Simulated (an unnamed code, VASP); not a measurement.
# PbS2: VASP beside the unnamed code, part 2 of 2

Wanted: the spread between two codes on one cell, functional and k mesh. The cell is generated by rule, not measured, and may not be a known phase. The cell is taken from a series of runs on this material, whose earlier steps may have relaxed, scaled, displaced or heated it; both programs get it as it stands.

VASP 6.6.1 and the unnamed code.

So far: The structure; the unnamed code: relaxation of cell and atoms, LDA; VASP: relaxation of cell and atoms, LDA.

### Step 3. VASP: relaxation of cell and atoms, LDA (continued)

Level of this step: VASP Kohn-Sham DFT of a periodic cell, LDA, VASP PAW LDA potentials, recommended; plane waves and PAW (Pb_d, S); invented cell (VASP).

Numbers of over 12 decimals in the logs are rounded to 6 here.

From OUTCAR (step 3):

```text
 ion  position               nearest neighbor table
   1  0.000  0.000  0.000-   3 2.69   3 2.69   3 2.69   2 2.69   3 2.69   2 2.69   2 2.69   2 2.69

   2  0.250  0.250  0.250-   1 2.69   1 2.69   1 2.69   1 2.69
   3  0.750  0.750  0.750-   1 2.69   1 2.69   1 2.69   1 2.69

----------------------------------------------------------------------------------------

  volume of cell :      60.1680

  direct lattice vectors                    reciprocal lattice vectors
     0.000000000  3.110130000  3.110130000    -0.160764984  0.160764984  0.160764984
     3.110130000  0.000000000  3.110130000     0.160764984 -0.160764984  0.160764984
     3.110130000  3.110130000  0.000000000     0.160764984  0.160764984 -0.160764984

 Following reciprocal coordinates:
            Coordinates               Weight
  0.000000  0.000000  0.000000      1.000000
  0.166667  0.000000  0.000000      8.000000
  0.333333  0.000000  0.000000      8.000000
  0.500000  0.000000  0.000000      4.000000
  0.166667  0.166667  0.000000      6.000000
  0.333333  0.166667  0.000000     24.000000
  0.500000  0.166667  0.000000     24.000000
 -0.333333  0.166667  0.000000     24.000000
 -0.166667  0.166667  0.000000     12.000000
  0.333333  0.333333  0.000000      6.000000
  0.500000  0.333333  0.000000     24.000000
 -0.333333  0.333333  0.000000     12.000000
  0.500000  0.500000  0.000000      3.000000
  0.500000  0.333333  0.166667     24.000000
 -0.333333  0.333333  0.166667     24.000000
 -0.333333  0.500000  0.166667     12.000000
   k-points           NKPTS =     16   k-points in BZ     NKDIM =     16   number of bands    NBANDS=     17
   number of dos      NEDOS =    301   number of ions     NIONS =      3
   total plane-waves  NPLWV =  46656
   dimension x,y,z NGX =    36 NGY =   36 NGZ =   36
   dimension x,y,z NGXF=    72 NGYF=   72 NGZF=   72
   ions per type =               1   2
   NGX,Y,Z   is equivalent  to a cutoff of  13.61, 13.61, 13.61 a.u.
[...]
5     -11.4182      2.00000
      6      -8.8309      2.00000
      7      -6.0410      2.00000
      8      -1.0283      2.00000
      9       1.5013      2.00000
     10       1.5013      2.00000
     11       2.8572      2.00000
     12       3.8213      2.00000
     13       3.9759      2.00000
     14       3.9759      2.00000
     15       6.9791      0.00000
     16       8.1753      0.00000
     17       8.1753      0.00000

 k-point     6 :       0.3333    0.1667    0.0000
  band No.  band energies     occupation
      1     -11.5570      2.00000
      2     -11.4903      2.00000
      3     -11.4817      2.00000
      4     -11.4261      2.00000
      5     -11.4155      2.00000
      6      -8.3661      2.00000
      7      -6.2910      2.00000
      8      -2.1684      2.00000
      9       1.1392      2.00000
     10       1.2396      2.00000
     11       3.0614      2.00000
     12       3.4684      2.00000
     13       4.0072      2.00000
     14       4.7149      0.35460
     15       7.8825      0.00000
     16       9.2406      0.00000
     17       9.3413      0.00000

 k-point     7 :       0.5000    0.1667    0.0000
  band No.  band energies     occupation
      1     -11.5696      2.00000
      2     -11.4993      2.00000
      3     -11.4770      2.00000
      4     -11.4231      2.00000
      5     -11.4155      2.00000
      6      -7.5801      2.00000
      7      -6.9506      2.00000
      8      -2.8835      2.00000
      9       1.1683      2.00000
     10       1.1802      2.00000
     11       2.5304      2.00000
     12       3.6523      2.00000
     13       3.8517      2.00000
     14       5.1027      0.00000
     15       9.3415      0.00000
     16       9.8532      0.00000
     17      10.6886      0.00000

 k-point     8 :      -0.3333    0.1667    0.0000
  band No.  band energies     occupation
      1     -11.5581      2.00000
      2     -11.5040      2.00000
      3     -11.4807      2.00000
      4     -11.4203      2.00000
      5     -11.4193      2.00000
      6      -7.8406      2.00000
      7      -6.7397      2.00000
      8      -2.7147      2.00000
      9       1.2849      2.00000
     10       1.6220      2.00000
     11       2.0925      2.00000
     12       3.2092      2.00000
     13       4.1865      2.00000
     14       5.1154      0.00000
     15       8.9557      0.00000
     16       9.7323      0.00000
     17      10.2897      0.00000

------------------------ aborting loop because EDIFF is reached ----------------------------------------

  FORCE on cell =-STRESS in cart. coord.  units (eV):
  Direction    XX          YY          ZZ          XY          YZ          ZX
  --------------------------------------------------------------------------------------
  augment    87.64274    87.64274    87.64274    -0.00002    -0.00002    -0.00002
  -------------------------------------------------------------------------------------
  Total        0.0428218      0.0428218      0.0428218      0.0000000      0.0000000     -0.0000000
  in kB        0.9590972      0.9590972      0.9590972      0.0000000      0.0000000     -0.0000000
  external PRESSURE =       0.9590972 kB  Pullay stress =       0.0000000 kB

 VOLUME and BASIS-vectors are now :
 -----------------------------------------------------------------------------
  energy-cutoff  :      600.00
  volume of cell :       71.53
      direct lattice vectors                 reciprocal lattice vectors
    -0.000000000  3.294788021  3.294788021    -0.151754831  0.151754831  0.151754831
     3.294788021 -0.000000000  3.294788021     0.151754831 -0.151754831  0.151754831
     3.294788021  3.294788021  0.000000000     0.151754831  0.151754831 -0.151754831

 POSITION                                       TOTAL-FORCE (eV/Angst)
 -----------------------------------------------------------------------------------
      0.00000      0.00000      0.00000         0.000000      0.000000      0.000000
      1.64739      1.64739      1.64739         0.000000      0.000000      0.000000
      4.94218      4.94218      4.94218        -0.000000     -0.000000     -0.000000
 -----------------------------------------------------------------------------------
    total drift:                               -0.000000      0.000000      0.000000

  FREE ENERGIE OF THE ION-ELECTRON SYSTEM (eV)
  ---------------------------------------------------
  free  energy   TOTEN  =       -12.8170381297 eV

  energy  without entropy=      -12.7897970717  energy(sigma->0) =      -12.80341760

 reached required accuracy - stopping structural energy minimisation

[... 8 further parts left out ...]
```

CONTCAR:

```
PbS2
   1.00000000000000
    -0.0000000000000000    3.2947880207377986    3.2947880207377986
     3.2947880207377986   -0.0000000000000000    3.2947880207377986
     3.2947880207377986    3.2947880207377986    0.0000000000000000
  Pb              S
     1     2
Direct
     0.0000000000000000    0.0000000000000000    0.0000000000000000
     0.2500000000000000    0.2500000000000000    0.2500000000000000
     0.7500000000000000    0.7500000000000000    0.7500000000000000
```

### Step 4. Differences

Known differences besides the potentials themselves: the two LDA forms differ slightly; the cutoff is 420 eV in the unnamed code and 600 eV in VASP; VASP's log shows a relativistic correction to its local exchange, the unnamed code's none; the unnamed code adds a Pulay correction to the stress that steers its cell, VASP none. Total energies have different zeros and are not compared.

The two programs side by side:

```csv
quantity,unnamed code,VASP,difference
volume (Å³),71.69,71.53,+0.22 %
"edge a after relaxation, in the typed setting (Å)",4.663,4.660,+0.07 %
```

### Step 5. What came out

```
difference in volume (relaxation of cell and atoms, LDA) : 0.22 %
```

**Reading.** The difference in volume is 0.22 % (relaxation of cell and atoms, LDA), within the 1.2 % picked in this series as the mark of a large difference, as far as the stopping tolerances let one tell. Such differences can come from data sets, numerical settings and the points named under the comparisons, not from the functional's error against experiment.

Measured cost of the runs behind these results (cell relaxation, LDA, PbS2, 3 atoms, k-mesh 6×6×6), on shared hosts:

| program | cutoff | hardware | wall time |
| --- | --- | --- | --- |
| VASP | 600 eV | 1 MPI rank of an x86-64 processor (model not recorded) | not given |
| unnamed code | 420 eV | 4 threads of Arm Neoverse N1 | 3.5 s |

[Lines on the potential files, build, host, timing and source positions are cut from VASP's logs without a mark.]

[Logs are printed without paths, hosts, clocks, repeated set-up lines and the standing remarks that a program may print on its own settings, such as how far it seeks lower states.]

[Hosts, paths, dates, database ids (printed as entryN), source tags and the programs' standing remarks are cut or masked in the printed files.]

[VASP runs that did not converge can be left out without a line of their own.]
